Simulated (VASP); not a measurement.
# Nb4Si4Ir3 (a cell with a defect) in VASP: single point with PBE

Aim: the single point of Nb4Si4Ir3 (a cell with a defect) with PBE.

All numbers are computed with VASP 6.6.1; they aren't measurements. Logs are shortened: lines on timing, memory, paths and dates and some standing lists are left out, and cuts for length are marked.

## Step 1: The crystal as given

The cell holds a defect, 11 atoms: a = 6.360 Å, b = 3.838 Å, c = 7.259 Å, α = 90.56°, β = 89.06°, γ = 88.99°.

The cell was built by a generator and needn't be a form met in nature.

## Step 2: Single point, PBE

Contents of INCAR:

```
SYSTEM = Nb4Si4Ir3
  ALGO = Fast
  EDIFF = 1E-7
  ENCUT = 520
  GGA = PE
  ISIF = 2
  ISMEAR = 0
  LASPH = .TRUE.
  LCHARG = .TRUE.
  LELF = .TRUE.
  LREAL = .FALSE.
  LVHAR = .TRUE.
  LWAVE = .FALSE.
  NBANDS = 58
  NELM = 100
  PREC = Accurate
  SIGMA = 0.0795
```

Contents of KPOINTS:

```
Automatic mesh
0
Gamma
  3 5 3
  0 0.5 0
```

Contents of POSCAR:

```
Nb4Si4Ir3
1.0
    6.3595760000      0.0565260000      0.0527330000
    0.0334500000      3.8375680000     -0.0186760000
    0.0598400000     -0.0358140000      7.2584950000
Si Nb Ir
4 4 3
Direct
    0.7298170000      0.2467230000      0.3833750000
    0.7754480000      0.7673530000      0.8773290000
    0.1734970000      0.2571210000      0.1302060000
    0.2734590000      0.7460820000      0.6309140000
    0.9896390000      0.2755910000      0.6742770000
    0.5078360000      0.7770640000      0.1757680000
    0.4716110000      0.3202250000      0.8294400000
    0.0249630000      0.7117600000      0.3384730000
    0.3641940000      0.2764070000      0.4451200000
    0.1499520000      0.7513530000      0.9374160000
    0.6349210000      0.7585530000      0.5903570000
```

Potentials or basis: VASP PAW PBE potentials, release 64 (Si, Nb_sv, Ir).

Command:

```console
cat potpaw_PBE.64/Si/POTCAR potpaw_PBE.64/Nb_sv/POTCAR potpaw_PBE.64/Ir/POTCAR > POTCAR
mpirun -np 1 vasp_std > vasp.out
```

OUTCAR:

```text
SYSTEM = Nb4Si4Ir3
   EDIFF = 1E-7
   ENCUT = 520
   GGA = PE
   ISIF = 2
   ISMEAR = 0
   LASPH = .TRUE.
   LREAL = .FALSE.
   NELM = 100
   PREC = Accurate

 ion  position               nearest neighbor table
   1  0.730  0.247  0.383-   9 2.36  11 2.49  11 2.52   8 2.63   5 2.71   6 2.76   8 2.77   6 2.90

   2  0.775  0.767  0.877-  11 2.28  10 2.43   7 2.63   5 2.72   6 2.73   5 2.81   7 2.87
   3  0.173  0.257  0.130-  10 2.37  10 2.39   8 2.46   9 2.61   8 2.76   6 2.81   7 2.88   6 2.96

   4  0.273  0.746  0.631-   9 2.30  11 2.31  10 2.35   9 2.52   7 2.52   5 2.59   8 2.67   5 2.71
                             7 2.94
   5  0.990  0.276  0.674-   4 2.59   1 2.71   4 2.71   2 2.72   2 2.81  10 2.84   9 2.88  10 2.97
                            11 2.97   8 2.98  11 3.09
   6  0.508  0.777  0.176-   2 2.73   1 2.76   3 2.81   9 2.85  10 2.88   9 2.90   1 2.90   3 2.96
                            11 3.13
   7  0.472  0.320  0.829-   4 2.52   2 2.63  11 2.64  10 2.71   2 2.87   3 2.88   9 2.89  11 2.92
                             4 2.94  10 3.11
   8  0.025  0.712  0.338-   3 2.46   1 2.63   4 2.67   3 2.76   1 2.77   9 2.83   5 2.98  10 3.01
                            11 3.06   9 3.18
   9  0.364  0.276  0.445-   4 2.30   1 2.36   4 2.52   3 2.61  11 2.76   8 2.83  11 2.83   6 2.85
                             5 2.88   7 2.89   6 2.90   8 3.18
  10  0.150  0.751  0.937-   4 2.35   3 2.37   3 2.39   2 2.43   7 2.71   5 2.84   6 2.88   5 2.97
                             8 3.01   7 3.11
  11  0.635  0.759  0.590-   2 2.28   4 2.31   1 2.49   1 2.52   7 2.64   9 2.76   9 2.83   7 2.92
                             5 2.97   8 3.06   5 3.09   6 3.13

  LATTYP: Found a triclinic cell.
 ALAT       =     6.3600458220
 B/A-ratio  =     1.5297863162
 C/A-ratio  =     0.6034169140
 COS(alpha) =     0.0042225684
 COS(beta)  =     0.0175622601
 COS(gamma) =     0.6659888002

  Lattice vectors:

 A1 = (  -6.3595760000,  -0.0565260000,  -0.0527330000)
 A2 = (  -6.4194160000,  -0.0207120000,  -7.3112280000)
 A3 = (  -0.0334500000,  -3.8375680000,   0.0186760000)

Analysis of symmetry for initial positions (statically):
=====================================================================
 Subroutine PRICEL returns:
 Original cell was already a primitive cell.

 Routine SETGRP: Setting up the symmetry group for a
 triclinic supercell.

 Subroutine GETGRP returns: Found  1 space group operations
 (whereof  1 operations were pure point group operations)
 out of a pool of  2 trial point group operations.

The static configuration has the point symmetry C_1 .

Analysis of symmetry for dynamics (positions and initial velocities):
=====================================================================
 Subroutine PRICEL returns:
 Original cell was already a primitive cell.

 Routine SETGRP: Setting up the symmetry group for a
 triclinic supercell.

 Subroutine GETGRP returns: Found  1 space group operations
 (whereof  1 operations were pure point group operations)
 out of a pool of  2 trial point group operations.

The dynamic configuration has the point symmetry C_1 .

 Subroutine INISYM returns: Found  1 space group operations
 (whereof  1 operations are pure point group operations),
 and found     1 'primitive' translations

----------------------------------------------------------------------------------------

                                     Primitive cell

  volume of cell :     177.1156

  direct lattice vectors                    reciprocal lattice vectors
     6.359576000  0.056526000  0.052733000     0.157266235 -0.001377147 -0.001303319
     0.033450000  3.837568000 -0.018676000    -0.002327194  0.260608338  0.001305048
     0.059840000 -0.035814000  7.258495000    -0.001148528  0.000680546  0.137782433

  length of vectors
     6.360045822  3.837759223  7.258830011     0.157277665  0.260621996  0.137788901

  position of ions in fractional coordinates (direct lattice)
     0.729817000  0.246723000  0.383375000
     0.775448000  0.767353000  0.877329000
     0.173497000  0.257121000  0.130206000
     0.273459000  0.746082000  0.630914000
     0.989639000  0.275591000  0.674277000
     0.507836000  0.777064000  0.175768000
     0.471611000  0.320225000  0.829440000
     0.024963000  0.711760000  0.338473000
     0.364194000  0.276407000  0.445120000
     0.149952000  0.751353000  0.937416000
     0.634921000  0.758553000  0.590357000

  ion indices of the primitive-cell ions
   primitive index   ion index
                 1           1
                 2           2
                 3           3
                 4           4
                 5           5
                 6           6
                 7           7
                 8           8
                 9           9
                10          10
                11          11

----------------------------------------------------------------------------------------

 KPOINTS: Automatic mesh

Automatic generation of k-mesh.
 Grid dimensions read from file:
 generate k-points for:    3    5    3

 Generating k-lattice:

  Cartesian coordinates                     Fractional coordinates (reciprocal lattice)
     0.052422078 -0.000459049 -0.000434440     0.333333333 -0.000000000 -0.000000000
    -0.000465439  0.052121668  0.000261010    -0.000000000  0.200000000 -0.000000000
    -0.000382843  0.000226849  0.045927478     0.000000000 -0.000000000  0.333333333

  Length of vectors
     0.052425888  0.052124399  0.045929634

  Shift w.r.t. Gamma in fractional coordinates (k-lattice)
     0.000000000  0.500000000  0.000000000

 Subroutine IBZKPT returns following result:
 ===========================================

 Found     23 irreducible k-points:

 Following reciprocal coordinates:
            Coordinates               Weight
 -0.000000  0.100000 -0.000000      2.000000
  0.333333  0.100000 -0.000000      2.000000
 -0.333333  0.100000  0.000000      2.000000
  0.000000  0.300000  0.000000      2.000000
  0.333333  0.300000 -0.000000      2.000000
 -0.333333  0.300000  0.000000      2.000000
[... 15 lines left out ...]
  0.333333 -0.100000  0.333333      2.000000
 -0.333333 -0.100000  0.333333      2.000000
   k-points           NKPTS =     23   k-points in BZ     NKDIM =     23   number of bands    NBANDS=     58
   number of dos      NEDOS =    301   number of ions     NIONS =     11
   total plane-waves  NPLWV =  77760
   dimension x,y,z NGX =    48 NGY =   30 NGZ =   54
   dimension x,y,z NGXF=    96 NGYF=   60 NGZF=  108
   ions per type =               4   4   3
   NGX,Y,Z   is equivalent  to a cutoff of  12.55, 13.00, 12.37 a.u.
   NGXF,Y,Z  is equivalent  to a cutoff of  25.09, 25.99, 24.73 a.u.
 SYSTEM =  Nb4Si4Ir3
   PREC   = accura    normal or accurate (medium, high low for compatibility)
   ISTART =      0    job   : 0-new  1-cont  2-samecut
   ICHARG =      2    charge: 1-file 2-atom 10-const
   ISPIN  =      1    spin polarized calculation?
   LNONCOLLINEAR =      F non collinear calculations
   LSORBIT =      F    spin-orbit coupling
   LASPH  =      T    aspherical Exc in radial PAW
   ENCUT  =  520.0 eV  38.22 Ry    6.18 a.u.  11.83  7.14 13.50*2*pi/ulx,y,z
   NELM   =    100;   NELMIN=  2; NELMDL= -5     # of ELM steps
   EDIFF  = 0.1E-06   stopping-criterion for ELM
   LREAL  =      F    real-space projection
   EDIFFG = 0.1E-05   stopping-criterion for IOM
   NSW    =      0    number of steps for IOM
   IBRION =     -1    ionic relax: 0-MD 1-quasi-New 2-CG
   NFREE  =      0    steps in history (QN), initial steepest desc. (CG)
   ISIF   =      2    stress and relaxation
   ISYM   =      2    0-nonsym 1-usesym 2-fastsym
   POTIM  = 0.5000    time-step for ionic-motion
   TEBEG  =    0.0;   TEEND  =   0.0 temperature during run
   PSTRESS=    0.0 pullay stress
   NELECT =      95.0000    total number of electrons
   NUPDOWN=      -1.0000    fix difference up-down
   EMIN   =  10.00;   EMAX   =-10.00  energy-range for DOS
   EFERMI =   0.00;   METHOD = LEGACY
   ISMEAR =     0;   SIGMA  =   0.08  broadening in eV -4-tet -1-fermi 0-gaus
   EFERMI_NEDOS =   21; number of points for ismear=-14 and -15
   IALGO  =     68    algorithm
   IMIX   =      4    mixing-type and parameters
     AMIX     =   0.40;   BMIX     =  1.00
     AMIX_MAG =   1.60;   BMIX_MAG =  1.00
  volume/ion in A,a.u.               =      16.10       108.66
  Fermi-wavevector in a.u.,A,eV,Ry     =   1.330139  2.513599 24.072386  1.769270
  Thomas-Fermi vector in A             =   2.459249
   LORBIT       =      0    0 simple, 1 ext, 2 COOP (PROOUT), +10 PAW based schemes
   GGA     = PE    functional components
   LHFCALC =     F    Hartree Fock is set to
   AEXX    =    0.0000 exact exchange contribution
   IVDW    =     0    specifies the selected vdW correction
   LEPSILON=     F    determine dielectric tensor
   LRPA    =     F    only Hartree local field effects (RPA)
 non-spin polarized calculation
 RMM-DIIS sequential band-by-band and
 Gauss-broadening in eV      SIGMA  =   0.08
  energy-cutoff  :      520.00
  volume of cell :      177.12
 maximum number of plane-waves:      4788
   NGX = 23   NGY = 15   NGZ = 27

 number of electron      95.0000003 magnetization

 Free energy of the ion-electron system (eV)
  ---------------------------------------------------
  ext. energy  EPLUGINS =         0.00000000
  ---------------------------------------------------
  free energy    TOTEN  =       -94.98660654 eV

  energy without entropy =      -94.96452412  energy(sigma->0) =      -94.97556533

 E-fermi :  10.1519     XC(G=0): -12.1682

 val. band max:       10.1254580939   @ k =   0.0000   0.5000   0.3333
 cond. band min:      10.1722285399   @ k =   0.3333   0.3000   0.3333
 fundamental gap:      0.0467704460
 Fermi energy:        10.1519387108

 k-point     1 :      -0.0000    0.1000   -0.0000
  band No.  band energies     occupation
      1     -45.1148      2.00000
      2     -45.0564      2.00000
      3     -45.0339      2.00000
      4     -44.8126      2.00000
      5     -21.2884      2.00000
      6     -21.2716      2.00000
[... 1392 lines left out ...]
     57      12.4171      0.00000
     58      12.9918      0.00000

------------------------ aborting loop because EDIFF is reached ----------------------------------------

  FORCE on cell =-STRESS in cart. coord.  units (eV):
  Direction    XX          YY          ZZ          XY          YZ          ZX
  --------------------------------------------------------------------------------------
  -------------------------------------------------------------------------------------
  Total        4.0411428      0.8325449      6.3605276     -3.0893836      1.3650573     -2.0767093
  in kB       36.5559463      7.5311534     57.5369688    -27.9463868     12.3482301    -18.7857930
  external PRESSURE =      33.8746895 kB  Pullay stress =       0.0000000 kB

 VOLUME and BASIS-vectors are now :
 -----------------------------------------------------------------------------
  energy-cutoff  :      520.00
  volume of cell :      177.12
      direct lattice vectors                 reciprocal lattice vectors
     6.359576000  0.056526000  0.052733000     0.157266235 -0.001377147 -0.001303319
     0.033450000  3.837568000 -0.018676000    -0.002327194  0.260608338  0.001305048
     0.059840000 -0.035814000  7.258495000    -0.001148528  0.000680546  0.137782433

 POSITION                                       TOTAL-FORCE (eV/Angst)
 -----------------------------------------------------------------------------------
      4.67252      0.97434      2.81660         0.689203      0.158291     -0.657529
      5.00969      2.95718      6.39465         0.441145      0.500861      2.231106
      1.11976      0.99186      0.94945         1.177628     -1.030624     -0.392233
      1.80179      2.85600      4.57997        -1.286643      2.588627     -0.674666
      6.34325      1.08939      4.94128        -1.269066     -1.032780      0.337782
      3.26613      3.00445      1.28808         0.240957     -0.461661      0.740443
      3.05959      1.22584      6.03938         0.569409     -2.427892      1.219733
      0.20282      2.72072      2.44483        -0.769321      1.913747      0.291270
      2.35200      1.06538      3.24494        -0.971212     -1.722499     -0.982024
      1.03486      2.85827      6.79810        -0.473684      0.693921      0.791335
      4.09853      2.92575      4.30442         1.651584      0.820010     -2.905216
 -----------------------------------------------------------------------------------
    total drift:                               -0.000379      0.000143     -0.000634

  FREE ENERGIE OF THE ION-ELECTRON SYSTEM (eV)
  ---------------------------------------------------
  free  energy   TOTEN  =       -94.9866065356 eV

  energy  without entropy=      -94.9645241219  energy(sigma->0) =      -94.97556533
```

Run time: 11 min. Hardware: 1 thread of Intel Xeon Platinum 8488C (Sapphire Rapids), shared host; peak memory 0.39 GiB.

Results:

```
Free energy            : -94.9866 eV
Pressure               : 3.4 GPa
Largest force          : 3.441 eV/Å
Band gap on the k mesh : none (metal or under the smearing width)
```

Forces on the atoms (eV/Å):
```
Si   0.689  0.158 -0.658
Si   0.441  0.501  2.231
Si   1.178 -1.031 -0.392
Si  -1.287  2.589 -0.675
Nb  -1.269 -1.033  0.338
Nb   0.241 -0.462  0.740
Nb   0.569 -2.428  1.220
Nb  -0.769  1.914  0.291
Ir  -0.971 -1.722 -0.982
Ir  -0.474  0.694  0.791
Ir   1.652  0.820 -2.905
```
